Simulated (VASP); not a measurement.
Level of theory: RPBE GGA, VASP's PBE PAW potentials (set 64) (plane waves; VASP).

VASP input:

**POSCAR**
```
Cu atom
1
   12.0000000000     0.0000000000     0.0000000000
    0.0000000000    12.5000000000     0.0000000000
    0.0000000000     0.0000000000    13.0000000000
Cu
1
Direct
  0.0000000000   0.0000000000   0.0000000000
```

**INCAR**
```
# general
SYSTEM  = Cu atom
PREC    = Normal
ENCUT   = 520
LREAL   = .False.
LASPH   = .True.
ISYM    = 0

# electronic loop
EDIFF   = 1E-6
NELM    = 200
ALGO    = All
LMAXMIX = 4

# smearing
ISMEAR  = 0
SIGMA   = 0.01

# functional
GGA     = RP

# spin
ISPIN   = 2
MAGMOM  = 1
NUPDOWN = 1

# output
LWAVE   = .False.
LCHARG  = .False.
LORBIT  = 10
```

File KPOINTS:
```
Automatic mesh
0
G
1 1 1
0 0 0
```

POTCAR, in this order: Cu (PBE.64 set). Program: vasp_gam. Read from the step before: WAVECAR.

The run wrote:

**OSZICAR**
```
       N       E                     dE             d eps       ncg     rms           ort
SDA:   1    -0.248479963517E+00   -0.24848E+00    0.00000E+00    10   0.114E-01   0.000E+00
CGA:   2    -0.249436169525E+00   -0.95621E-03   -0.95881E-03    10   0.537E-02   0.752E-05
CGA:   3    -0.250446891336E+00   -0.10107E-02   -0.10107E-02    10   0.310E-03  -0.137E-04
CGA:   4    -0.250557596436E+00   -0.11071E-03   -0.11071E-03    10   0.842E-04  -0.127E-06
CGA:   5    -0.250568023352E+00   -0.10427E-04   -0.10571E-04    10   0.658E-04   0.179E-05
CGA:   6    -0.250582670273E+00   -0.14647E-04   -0.14627E-04    10   0.771E-05   0.106E-05
CGA:   7    -0.250586540571E+00   -0.38703E-05   -0.38187E-05    10   0.370E-05   0.185E-06
CGA:   8    -0.250586854189E+00   -0.31362E-06   -0.33794E-06    10   0.863E-06   0.175E-06
   1 F= -.25058685E+00 E0= -.25058685E+00  d E =-.395074E-15  mag=     1.0000
```

File OUTCAR:
```
------------------------ aborting loop because EDIFF is reached ----------------------------------------
  FORCE on cell =-STRESS in cart. coord.  units (eV):
  Direction    XX          YY          ZZ          XY          YZ          ZX
  --------------------------------------------------------------------------------------
  Total       -0.0154539     -0.0036525     -0.0062404      0.0000008      0.0000004     -0.0000002
  in kB       -0.0126974     -0.0030010     -0.0051273      0.0000007      0.0000003     -0.0000002
  external PRESSURE =      -0.0069419 kB  Pullay stress =       0.0000000 kB
  volume of cell :     1950.00
      direct lattice vectors                 reciprocal lattice vectors
    12.000000000  0.000000000  0.000000000     0.083333333  0.000000000  0.000000000
     0.000000000 12.500000000  0.000000000     0.000000000  0.080000000  0.000000000
     0.000000000  0.000000000 13.000000000     0.000000000  0.000000000  0.076923077
 POSITION                                       TOTAL-FORCE (eV/Angst)
 -----------------------------------------------------------------------------------
      0.00000      0.00000      0.00000         0.000000     -0.000000      0.000000
 -----------------------------------------------------------------------------------
    total drift:                                0.000000     -0.000000      0.000000
  FREE ENERGIE OF THE ION-ELECTRON SYSTEM (eV)
  ---------------------------------------------------
  free  energy   TOTEN  =        -0.2505868542 eV

  energy  without entropy=       -0.2505868542  energy(sigma->0) =       -0.25058685

 total charge

# of ion       s       p       d       tot
------------------------------------------
    1        0.345   0.000   9.426   9.771

 magnetization (x)

# of ion       s       p       d       tot
------------------------------------------
    1        0.345   0.000  -0.039   0.306
```
(Selected blocks of OUTCAR.)

The atom is in its 3d10 4s1 doublet, copper's ground-state configuration.

The cell is a free atom in a box.
